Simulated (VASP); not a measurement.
All values below come from PBE GGA, VASP's PBE PAW potentials (set 64) (plane waves; VASP).

The input files of a VASP run:

POSCAR:
```
Si8
1
    5.4706253074     0.0000000000     0.0000000000
    0.0000000000     5.4706253074     0.0000000000
    0.0000000000     0.0000000000     5.4706253074
Si
8
Direct
  0.0000000000   0.0000000000   0.0000000000
  0.2500000000   0.2500000000   0.2500000000
  0.5000000000   0.5000000000   0.0000000000
  0.7500000000   0.7500000000   0.2500000000
  0.5000000000   0.0000000000   0.5000000000
  0.7500000000   0.2500000000   0.7500000000
  0.0000000000   0.5000000000   0.5000000000
  0.2500000000   0.7500000000   0.7500000000
```

### KPOINTS
```
Automatic
0
gamma
  4 4 4
0 0 0
```

### INCAR
```
! general
SYSTEM=Si8
PREC  =Accurate
ENCUT =400
LREAL =.FALSE.
LASPH =.TRUE.

! electronic loop
EDIFF =1E-6
NELM  =100
ALGO  =Normal

! smearing
ISMEAR=0
SIGMA =0.05

! functional
GGA   =PE

! output
LWAVE =.TRUE.
LCHARG=.FALSE.
```

POTCAR, in this order: Si (PBE.64 set). Program: vasp_std.

Output

OSZICAR:
```
       N       E                     dE             d eps       ncg     rms          rms(c)
DAV:   1     0.678960379880E+02    0.67896E+02   -0.10513E+04   420   0.100E+03
DAV:   2    -0.381494350073E+02   -0.10605E+03   -0.10009E+03   555   0.157E+02
DAV:   3    -0.439468322155E+02   -0.57974E+01   -0.56700E+01   560   0.331E+01
DAV:   4    -0.440492079543E+02   -0.10238E+00   -0.10226E+00   498   0.555E+00
DAV:   5    -0.440528740548E+02   -0.36661E-02   -0.36649E-02   568   0.900E-01    0.949E+00
DAV:   6    -0.435881384178E+02    0.46474E+00   -0.25568E-01   490   0.221E+00    0.581E+00
DAV:   7    -0.433734642169E+02    0.21467E+00   -0.54026E-01   468   0.332E+00    0.332E-01
DAV:   8    -0.433778149507E+02   -0.43507E-02   -0.26584E-02   480   0.833E-01    0.125E-01
DAV:   9    -0.433786334821E+02   -0.81853E-03   -0.12943E-03   512   0.205E-01    0.114E-01
DAV:  10    -0.433788481343E+02   -0.21465E-03   -0.49447E-04   483   0.114E-01    0.412E-02
DAV:  11    -0.433788495105E+02   -0.13762E-05   -0.10583E-05   503   0.175E-02    0.373E-03
DAV:  12    -0.433788517971E+02   -0.22866E-05   -0.23330E-06   330   0.892E-03    0.505E-03
DAV:  13    -0.433788506727E+02    0.11244E-05   -0.56452E-07   300   0.382E-03    0.486E-04
DAV:  14    -0.433788505830E+02    0.89758E-07   -0.43096E-08   295   0.132E-03
   1 F= -.43378851E+02 E0= -.43378851E+02  d E =-.374667E-12
```

### OUTCAR
```
------------------------ aborting loop because EDIFF is reached ----------------------------------------
  FORCE on cell =-STRESS in cart. coord.  units (eV):
  Direction    XX          YY          ZZ          XY          YZ          ZX
  --------------------------------------------------------------------------------------
  Total       -0.0895899     -0.0895899     -0.0895899     -0.0000000      0.0000000     -0.0000000
  in kB       -0.8767153     -0.8767153     -0.8767153     -0.0000000      0.0000000     -0.0000000
  external PRESSURE =      -0.8767153 kB  Pullay stress =       0.0000000 kB
  volume of cell :      163.72
      direct lattice vectors                 reciprocal lattice vectors
     5.470625307  0.000000000  0.000000000     0.182794460  0.000000000  0.000000000
     0.000000000  5.470625307  0.000000000     0.000000000  0.182794460  0.000000000
     0.000000000  0.000000000  5.470625307     0.000000000  0.000000000  0.182794460
 POSITION                                       TOTAL-FORCE (eV/Angst)
 -----------------------------------------------------------------------------------
      0.00000      0.00000      0.00000         0.000000     -0.000000     -0.000000
      1.36766      1.36766      1.36766        -0.000000     -0.000000      0.000000
      2.73531      2.73531      0.00000        -0.000000      0.000000      0.000000
      4.10297      4.10297      1.36766         0.000000      0.000000     -0.000000
      2.73531      0.00000      2.73531         0.000000      0.000000     -0.000000
      4.10297      1.36766      4.10297        -0.000000      0.000000      0.000000
      0.00000      2.73531      2.73531         0.000000     -0.000000      0.000000
      1.36766      4.10297      4.10297         0.000000     -0.000000     -0.000000
 -----------------------------------------------------------------------------------
    total drift:                               -0.000000      0.000000      0.000000
  FREE ENERGIE OF THE ION-ELECTRON SYSTEM (eV)
  ---------------------------------------------------
  free  energy   TOTEN  =       -43.3788505830 eV

  energy  without entropy=      -43.3788505830  energy(sigma->0) =      -43.37885058
```
(Selected blocks of OUTCAR.)

The cell is a supercell.
